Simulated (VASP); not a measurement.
# ZnBr2 (Fm-3m) in VASP: settings compared, part 2 of 2

VASP 6.6.1.

## (4) Single point, r2SCAN

This run uses another cell than the first one, of 24.97 Å³/atom, 0.970 times its volume.

POSCAR

```
ZnBr2
1.0
    0.0000000000      3.3459756167      3.3459756167
    3.3459756167      0.0000000000      3.3459756167
    3.3459756167      3.3459756167      0.0000000000
Zn Br
1 2
Direct
    0.0000000000      0.0000000000      0.0000000000
    0.2500000000      0.2500000000      0.2500000000
    0.7500000000      0.7500000000      0.7500000000
```

INCAR.step1

```
PREC = Accurate
ENCUT = 520
ISMEAR = -1
SIGMA = 0.02
LREAL = False
LASPH = True
NELM = 100
NBANDS = 20
GGA = PE
ALGO = Normal
EDIFF = 1E-4
LWAVE = True
LCHARG = False
```

INCAR.step2

```
PREC = Accurate
ENCUT = 520
EDIFF = 1E-6
ISMEAR = -1
SIGMA = 0.02
LREAL = False
LASPH = True
NELM = 100
ALGO = Normal
ISIF = 2
LWAVE = False
LCHARG = True
METAGGA = R2SCAN
LMIXTAU = True
LELF = True
LVHAR = True
NBANDS = 20
ISTART = 1
```

KPOINTS

```
Automatic mesh
0
Gamma
  6 6 6
```

Potentials or basis: VASP PAW PBE potentials, release 64 (Zn, Br).

Run with:

```sh
cat potpaw_PBE.64/Zn/POTCAR potpaw_PBE.64/Br/POTCAR > POTCAR
cp INCAR.step1 INCAR
mpirun -np 1 vasp_std > vasp.out
cp INCAR.step2 INCAR
mpirun -np 1 vasp_std > vasp.out
```

OUTCAR:

```text
PREC = Accurate
   ENCUT = 520
   EDIFF = 1E-6
   ISMEAR = -1
   LREAL = False
   LASPH = True
   NELM = 100
   ISIF = 2
   METAGGA = R2SCAN
   ISTART = 1

 ion  position               nearest neighbor table
   1  0.000  0.000  0.000-   3 2.90   3 2.90   3 2.90   2 2.90   2 2.90   2 2.90   3 2.90   2 2.90

   2  0.250  0.250  0.250-   1 2.90   1 2.90   1 2.90   1 2.90
   3  0.750  0.750  0.750-   1 2.90   1 2.90   1 2.90   1 2.90

  LATTYP: Found a face centered cubic cell.
 ALAT       =     6.6919512334

  Lattice vectors:

 A1 = (   0.0000000000,   3.3459756167,   3.3459756167)
 A2 = (   3.3459756167,   0.0000000000,   3.3459756167)
 A3 = (   3.3459756167,   3.3459756167,   0.0000000000)

Analysis of symmetry for initial positions (statically):
=====================================================================
 Subroutine PRICEL returns:
 Original cell was already a primitive cell.

 Routine SETGRP: Setting up the symmetry group for a
 face centered cubic supercell.

 Subroutine GETGRP returns: Found 48 space group operations
 (whereof 48 operations were pure point group operations)
 out of a pool of 48 trial point group operations.

The static configuration has the point symmetry O_h .

Analysis of symmetry for dynamics (positions and initial velocities):
=====================================================================
 Subroutine PRICEL returns:
 Original cell was already a primitive cell.

 Routine SETGRP: Setting up the symmetry group for a
 face centered cubic supercell.

 Subroutine GETGRP returns: Found 48 space group operations
 (whereof 48 operations were pure point group operations)
 out of a pool of 48 trial point group operations.

The dynamic configuration has the point symmetry O_h .

 Subroutine INISYM returns: Found 48 space group operations
[... 103 lines left out ...]
   EMIN   =  10.00;   EMAX   =-10.00  energy-range for DOS
   EFERMI =   0.00;   METHOD = LEGACY
   ISMEAR =    -1;   SIGMA  =   0.02  broadening in eV -4-tet -1-fermi 0-gaus
   EFERMI_NEDOS =   21; number of points for ismear=-14 and -15
   IALGO  =     38    algorithm
   IMIX   =      4    mixing-type and parameters
     AMIX     =   0.40;   BMIX     =  1.00
     AMIX_MAG =   1.60;   BMIX_MAG =  1.00
  volume/ion in A,a.u.               =      24.97       168.53
  Fermi-wavevector in a.u.,A,eV,Ry     =   1.150447  2.174029 18.007687  1.323528
  Thomas-Fermi vector in A             =   2.287111
   LORBIT       =      0    0 simple, 1 ext, 2 COOP (PROOUT), +10 PAW based schemes
   METAGGA = R2SCAN    functional components
   LHFCALC =     F    Hartree Fock is set to
   AEXX    =    0.0000 exact exchange contribution
   IVDW    =     0    specifies the selected vdW correction
   LEPSILON=     F    determine dielectric tensor
   LRPA    =     F    only Hartree local field effects (RPA)
 non-spin polarized calculation
  energy-cutoff  :      520.00
  volume of cell :       74.92
 maximum number of plane-waves:      2044
   NGX = 17   NGY = 17   NGZ = 17

 number of electron      25.9999986 magnetization

 Free energy of the ion-electron system (eV)
  ---------------------------------------------------
  ext. energy  EPLUGINS =         0.00000000
  ---------------------------------------------------
  free energy    TOTEN  =       -36.67020905 eV

  energy without entropy =      -36.67016898  energy(sigma->0) =      -36.67018902

 E-fermi :   1.3608     XC(G=0):  -9.6245

 val. band max:        1.2591647459   @ k =   0.5000   0.5000   0.0000
 cond. band min:       1.4393317866   @ k =   0.0000   0.0000   0.0000
 fundamental gap:      0.1801670407
 Fermi energy:         1.3607796533

 k-point     1 :       0.0000    0.0000    0.0000
  band No.  band energies     occupation
      1     -14.4114      2.00000
      2     -12.5622      2.00000
      3      -5.8342      2.00000
      4      -5.8342      2.00000
      5      -5.8341      2.00000
      6      -5.6356      2.00000
[... 357 lines left out ...]
     19      12.1637      0.00000
     20      12.1740      0.00000

------------------------ aborting loop because EDIFF is reached ----------------------------------------

  FORCE on cell =-STRESS in cart. coord.  units (eV):
  Direction    XX          YY          ZZ          XY          YZ          ZX
  --------------------------------------------------------------------------------------
  -------------------------------------------------------------------------------------
  Total       -0.0146286     -0.0146286     -0.0146286     -0.0000000     -0.0000000      0.0000000
  in kB       -0.3128341     -0.3128341     -0.3128341     -0.0000000     -0.0000000      0.0000000
  external PRESSURE =      -0.3128341 kB  Pullay stress =       0.0000000 kB

 VOLUME and BASIS-vectors are now :
 -----------------------------------------------------------------------------
  energy-cutoff  :      520.00
  volume of cell :       74.92
      direct lattice vectors                 reciprocal lattice vectors
     0.000000000  3.345975617  3.345975617    -0.149433247  0.149433247  0.149433247
     3.345975617  0.000000000  3.345975617     0.149433247 -0.149433247  0.149433247
     3.345975617  3.345975617  0.000000000     0.149433247  0.149433247 -0.149433247

 POSITION                                       TOTAL-FORCE (eV/Angst)
 -----------------------------------------------------------------------------------
      0.00000      0.00000      0.00000        -0.000000      0.000000     -0.000000
      1.67299      1.67299      1.67299        -0.000000      0.000000     -0.000000
      5.01896      5.01896      5.01896         0.000000     -0.000000      0.000000
 -----------------------------------------------------------------------------------
    total drift:                               -0.000000      0.000000      0.000000

  FREE ENERGIE OF THE ION-ELECTRON SYSTEM (eV)
  ---------------------------------------------------
  free  energy   TOTEN  =       -36.6702090517 eV

  energy  without entropy=      -36.6701689791  energy(sigma->0) =      -36.67018902
```

OUTCAR.step1:

```text
PREC = Accurate
   ENCUT = 520
   ISMEAR = -1
   LREAL = False
   LASPH = True
   NELM = 100
[... 581 lines left out ...]
      0.00000      0.00000      0.00000         0.000000     -0.000000     -0.000000
      1.67299      1.67299      1.67299        -0.000000     -0.000000     -0.000000
      5.01896      5.01896      5.01896         0.000000      0.000000      0.000000
 -----------------------------------------------------------------------------------
    total drift:                               -0.000000      0.000000      0.000000

  FREE ENERGIE OF THE ION-ELECTRON SYSTEM (eV)
  ---------------------------------------------------
  free  energy   TOTEN  =        -5.3208503562 eV

  energy  without entropy=       -5.3204240791  energy(sigma->0) =       -5.32063722
```

OSZICAR.step1:

```text
N       E                     dE             d eps       ncg     rms          rms(c)
DAV:   1     0.180484408663E+03    0.18048E+03   -0.12104E+04   640   0.135E+03
DAV:   2     0.118610722853E+02   -0.16862E+03   -0.16030E+03   716   0.294E+02
DAV:   3    -0.570288433063E+01   -0.17564E+02   -0.17402E+02   720   0.922E+01
DAV:   4    -0.602089090414E+01   -0.31801E+00   -0.31768E+00   752   0.134E+01
DAV:   5    -0.602327003537E+01   -0.23791E-02   -0.23790E-02   712   0.116E+00    0.645E+00
DAV:   6    -0.537776114381E+01    0.64551E+00   -0.98608E-01   692   0.291E+01    0.442E+00
DAV:   7    -0.532364277293E+01    0.54118E-01   -0.46420E-01   688   0.468E+00    0.173E+00
DAV:   8    -0.532099266547E+01    0.26501E-02   -0.24612E-02   708   0.161E+00    0.587E-01
DAV:   9    -0.532081211313E+01    0.18055E-03   -0.37573E-03   692   0.901E-01    0.775E-02
DAV:  10    -0.532085035624E+01   -0.38243E-04   -0.51055E-04   712   0.254E-01
   1 F= -.53208504E+01 E0= -.53206372E+01  d E =-.426277E-03
```

Run time: 2.8 min. Hardware: 1 thread of AMD EPYC 7R43 (Zen 3), shared host; peak memory 0.18 GiB.

Results:

| Quantity | Value |
| --- | --- |
| Free energy | -36.6702 eV |
| Pressure | 0.0 GPa |
| Band gap on the k mesh | 0.18 eV, indirect (least direct gap 1.36 eV) |

Caveat: the PAW data sets were made with another functional, which shifts forces and pressure a little. A k mesh can miss the band edges.

## (5) Overview

| task | level | cell | k mesh | cutoff (eV) | gap on the mesh (eV) | pressure (GPa) |
| --- | --- | --- | --- | --- | --- | --- |
| single point | PBE | Fm-3m, 25.73 Å³/atom | 8 × 8 × 8 | 520 | none | 0.1 |
| relaxation of cell and atoms | PBE | relaxed | 8 × 8 × 8 | 600 | none | 0.0 |
| single point | r2SCAN | Fm-3m, 24.97 Å³/atom | 6 × 6 × 6 | 520 | 0.18 | 0.0 |

Alike in all rows: potentials or basis VASP PAW PBE potentials, release 64 (Zn, Br); no spin polarisation; smearing fermi-dirac 0.02 eV.

Caveats: the volume moved by over 15 % at a fixed basis, so the end points are rough (some runs); the PAW data sets were made with another functional, which shifts forces and pressure a little (some runs).

Total energies depend on the potentials used, so only differences within one code and one set of settings carry meaning.
